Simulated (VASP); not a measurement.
OSZICAR of a VASP run on Hf$_{31}$O$_{64}$:

OSZICAR:
```
...
RMM:   4    -0.938615475988E+03    0.44496E-06   -0.86972E-07   239   0.163E-03
  59 F= -.93861548E+03 E0= -.93861545E+03  d E =-.288588E-03
       N       E                     dE             d eps       ncg     rms          rms(c)
DAV:   1    -0.938615556595E+03   -0.80162E-04   -0.99270E-02   624   0.665E-01    0.917E-02
RMM:   2    -0.938615738066E+03   -0.18147E-03   -0.21040E-03   616   0.899E-02    0.399E-02
RMM:   3    -0.938615749096E+03   -0.11031E-04   -0.28944E-04   674   0.264E-02    0.332E-02
RMM:   4    -0.938615740740E+03    0.83561E-05   -0.52593E-05   498   0.109E-02
  60 F= -.93861574E+03 E0= -.93861571E+03  d E =-.264753E-03
       N       E                     dE             d eps       ncg     rms          rms(c)
DAV:   1    -0.938615741612E+03    0.74843E-05   -0.13983E-03   720   0.801E-02    0.119E-02
RMM:   2    -0.938615744931E+03   -0.33189E-05   -0.37561E-05   430   0.121E-02    0.665E-03
RMM:   3    -0.938615744782E+03    0.14931E-06   -0.29934E-06   355   0.336E-03    0.465E-03
RMM:   4    -0.938615744481E+03    0.30126E-06   -0.31512E-07   157   0.132E-03
  61 F= -.93861574E+03 E0= -.93861572E+03  d E =-.268493E-03
       N       E                     dE             d eps       ncg     rms          rms(c)
DAV:   1    -0.938615812116E+03   -0.67334E-04   -0.77658E-02   624   0.591E-01    0.735E-02
RMM:   2    -0.938615955586E+03   -0.14347E-03   -0.16373E-03   616   0.794E-02    0.322E-02
RMM:   3    -0.938615963927E+03   -0.83409E-05   -0.21856E-04   674   0.230E-02    0.267E-02
RMM:   4    -0.938615958346E+03    0.55809E-05   -0.35999E-05   432   0.913E-03
  62 F= -.93861596E+03 E0= -.93861593E+03  d E =-.213866E-03
       N       E                     dE             d eps       ncg     rms          rms(c)
DAV:   1    -0.938615961550E+03    0.23778E-05   -0.89131E-03   632   0.199E-01    0.262E-02
RMM:   2    -0.938615976394E+03   -0.14845E-04   -0.17950E-04   616   0.261E-02    0.120E-02
RMM:   3    -0.938615977370E+03   -0.97577E-06   -0.26880E-05   400   0.789E-03    0.846E-03
RMM:   4    -0.938615977510E+03   -0.14003E-06   -0.64798E-06   361   0.350E-03
  63 F= -.93861598E+03 E0= -.93861595E+03  d E =-.233030E-03
       N       E                     dE             d eps       ncg     rms          rms(c)
DAV:   1    -0.938616076295E+03   -0.98925E-04   -0.55909E-02   624   0.501E-01    0.574E-02
RMM:   2    -0.938616179486E+03   -0.10319E-03   -0.11648E-03   616   0.668E-02    0.259E-02
RMM:   3    -0.938616187887E+03   -0.84014E-05   -0.17087E-04   675   0.195E-02    0.228E-02
RMM:   4    -0.938616183549E+03    0.43379E-05   -0.23642E-05   389   0.760E-03
  64 F= -.93861618E+03 E0= -.93861616E+03  d E =-.206039E-03
       N       E                     dE             d eps       ncg     rms          rms(c)
DAV:   1    -0.938616181294E+03    0.65935E-05   -0.12643E-02   624   0.237E-01    0.282E-02
RMM:   2    -0.938616203074E+03   -0.21780E-04   -0.25553E-04   616   0.311E-02    0.130E-02
RMM:   3    -0.938616204830E+03   -0.17560E-05   -0.38352E-05   423   0.932E-03    0.106E-02
RMM:   4    -0.938616204425E+03    0.40463E-06   -0.72468E-06   361   0.383E-03
  65 F= -.93861620E+03 E0= -.93861618E+03  d E =-.226915E-03
       N       E                     dE             d eps       ncg     rms          rms(c)
DAV:   1    -0.938616244310E+03   -0.39480E-04   -0.56845E-02   624   0.505E-01    0.562E-02
RMM:   2    -0.938616347878E+03   -0.10357E-03   -0.11773E-03   616   0.671E-02    0.247E-02
RMM:   3    -0.938616355444E+03   -0.75659E-05   -0.17026E-04   672   0.194E-02    0.197E-02
RMM:   4    -0.938616352898E+03    0.25455E-05   -0.23000E-05   383   0.750E-03
  66 F= -.93861635E+03 E0= -.93861633E+03  d E =-.148473E-03
       N       E                     dE             d eps       ncg     rms          rms(c)
DAV:   1    -0.938616353070E+03    0.23736E-05   -0.37286E-04   656   0.398E-02    0.686E-03
RMM:   2    -0.938616353763E+03   -0.69250E-06   -0.98997E-06   358   0.606E-03    0.428E-03
RMM:   3    -0.938616353893E+03   -0.13068E-06   -0.18046E-06   307   0.209E-03    0.312E-03
RMM:   4    -0.938616353879E+03    0.14850E-07   -0.45478E-07   144   0.127E-03
  67 F= -.93861635E+03 E0= -.93861633E+03  d E =-.149453E-03
       N       E                     dE             d eps       ncg     rms          rms(c)
DAV:   1    -0.938616457438E+03   -0.10354E-03   -0.35783E-02   624   0.401E-01    0.472E-02
RMM:   2    -0.938616523930E+03   -0.66491E-04   -0.75960E-04   616   0.539E-02    0.215E-02
RMM:   3    -0.938616528549E+03   -0.46195E-05   -0.10714E-04   594   0.157E-02    0.186E-02
RMM:   4    -0.938616525458E+03    0.30918E-05   -0.16068E-05   368   0.624E-03
  68 F= -.93861653E+03 E0= -.93861650E+03  d E =-.171579E-03
       N       E                     dE             d eps       ncg     rms          rms(c)
DAV:   1    -0.938616532447E+03   -0.38980E-05   -0.28213E-03   656   0.112E-01    0.140E-02
RMM:   2    -0.938616537209E+03   -0.47615E-05   -0.58794E-05   548   0.148E-02    0.672E-03
RMM:   3    -0.938616537463E+03   -0.25438E-06   -0.79674E-06   360   0.457E-03    0.493E-03
RMM:   4    -0.938616537566E+03   -0.10253E-06   -0.29298E-06   289   0.220E-03
  69 F= -.93861654E+03 E0= -.93861651E+03  d E =-.183687E-03
       N       E                     dE             d eps       ncg     rms          rms(c)
DAV:   1    -0.938616616041E+03   -0.78577E-04   -0.26573E-02   624   0.346E-01    0.406E-02
RMM:   2    -0.938616666043E+03   -0.50002E-04   -0.55973E-04   616   0.463E-02    0.184E-02
RMM:   3    -0.938616669962E+03   -0.39191E-05   -0.80932E-05   526   0.135E-02    0.160E-02
RMM:   4    -0.938616667799E+03    0.21627E-05   -0.11923E-05   361   0.538E-03
  70 F= -.93861667E+03 E0= -.93861664E+03  d E =-.130233E-03
       N       E                     dE             d eps       ncg     rms          rms(c)
DAV:   1    -0.938616670333E+03   -0.37153E-06   -0.12188E-02   624   0.234E-01    0.280E-02
RMM:   2    -0.938616692407E+03   -0.22074E-04   -0.25156E-04   616   0.309E-02    0.129E-02
RMM:   3    -0.938616694048E+03   -0.16403E-05   -0.36019E-05   421   0.918E-03    0.108E-02
RMM:   4    -0.938616693403E+03    0.64468E-06   -0.71694E-06   361   0.380E-03
  71 F= -.93861669E+03 E0= -.93861667E+03  d E =-.155837E-03
       N       E                     dE             d eps       ncg     rms          rms(c)
DAV:   1    -0.938616755934E+03   -0.61886E-04   -0.15319E-02   624   0.263E-01    0.287E-02
RMM:   2    -0.938616783959E+03   -0.28025E-04   -0.31450E-04   616   0.347E-02    0.121E-02
RMM:   3    -0.938616785835E+03   -0.18765E-05   -0.45089E-05   447   0.100E-02    0.817E-03
RMM:   4    -0.938616785888E+03   -0.53184E-07   -0.70777E-06   361   0.395E-03
  72 F= -.93861679E+03 E0= -.93861676E+03  d E =-.924854E-04
       N       E                     dE             d eps       ncg     rms          rms(c)
DAV:   1    -0.938616781114E+03    0.47208E-05   -0.29938E-02   624   0.368E-01    0.401E-02
RMM:   2    -0.938616835853E+03   -0.54738E-04   -0.61586E-04   616   0.486E-02    0.170E-02
RMM:   3    -0.938616839517E+03   -0.36643E-05   -0.88469E-05   535   0.140E-02    0.120E-02
RMM:   4    -0.938616839182E+03    0.33492E-06   -0.12047E-05   362   0.539E-03
  73 F= -.93861684E+03 E0= -.93861681E+03  d E =-.145779E-03
       N       E                     dE             d eps       ncg     rms          rms(c)
DAV:   1    -0.938616902286E+03   -0.62769E-04   -0.21738E-02   624   0.313E-01    0.348E-02
RMM:   2    -0.938616941454E+03   -0.39168E-04   -0.44833E-04   616   0.414E-02    0.151E-02
RMM:   3    -0.938616943888E+03   -0.24340E-05   -0.65666E-05   486   0.120E-02    0.973E-03
RMM:   4    -0.938616943938E+03   -0.49607E-07   -0.94858E-06   361   0.485E-03
  74 F= -.93861694E+03 E0= -.93861692E+03  d E =-.104755E-03
       N       E                     dE             d eps       ncg     rms          rms(c)
DAV:   1    -0.938616945419E+03   -0.15312E-05   -0.61628E-04   696   0.522E-02    0.684E-03
RMM:   2    -0.938616946737E+03   -0.13175E-05   -0.15400E-05   357   0.756E-03    0.344E-03
RMM:   3    -0.938616946854E+03   -0.11709E-06   -0.21144E-06   330   0.232E-03    0.233E-03
RMM:   4    -0.938616946900E+03   -0.46050E-07   -0.62413E-07   165   0.124E-03
  75 F= -.93861695E+03 E0= -.93861692E+03  d E =-.107718E-03
       N       E                     dE             d eps       ncg     rms          rms(c)
DAV:   1    -0.938617007411E+03   -0.60557E-04   -0.11738E-02   640   0.230E-01    0.277E-02
RMM:   2    -0.938617028952E+03   -0.21541E-04   -0.24685E-04   616   0.308E-02    0.119E-02
RMM:   3    -0.938617030006E+03   -0.10540E-05   -0.31650E-05   409   0.895E-03    0.916E-03
RMM:   4    -0.938617029699E+03    0.30656E-06   -0.67551E-06   358   0.370E-03
  76 F= -.93861703E+03 E0= -.93861700E+03  d E =-.827995E-04
       N       E                     dE             d eps       ncg     rms          rms(c)
DAV:   1    -0.938617048726E+03   -0.18720E-04   -0.12257E-02   624   0.235E-01    0.286E-02
RMM:   2    -0.938617070940E+03   -0.22213E-04   -0.25629E-04   616   0.313E-02    0.125E-02
RMM:   3    -0.938617072372E+03   -0.14325E-05   -0.37185E-05   426   0.920E-03    0.913E-03
RMM:   4    -0.938617072236E+03    0.13570E-06   -0.70186E-06   360   0.379E-03
  77 F= -.93861707E+03 E0= -.93861705E+03  d E =-.125336E-03
```

**Question.** Which electronic solver shows in the log?

**Answer.** Each ionic step opens with blocked Davidson (DAV) and then goes on with RMM-DIIS (RMM). The INCAR had ALGO = Fast.

**Question.** Can the final energy be trusted as converged?

**Answer.** The run converged. It stopped with EDIFF = 1E-5, NELM = 100, NSW = 120 and EDIFFG = -0.03 after 77 ionic steps (PBE GGA, plane waves, VASP's PBE PAW potentials (set 64)).  The cell is charged, with a uniform compensating background. The supercell is sampled at Γ alone, which is coarse: total energies, pressure and levels can be off, energies of defects by several tenths of an eV.

The cell is a supercell with a defect, built from HfO2 (fluorite, the high-temperature cubic form, which is unstable at 0 K; the monoclinic form is the stable one): vac_Hf, charge -2. In the relaxed cell the oxygens have left their fluorite sites, in columns shifted up and down along one axis much as in tetragonal HfO2, so the energy is not that of a vacancy in the cubic form. The run is not spin-polarised, so no state with unpaired spins was tried.
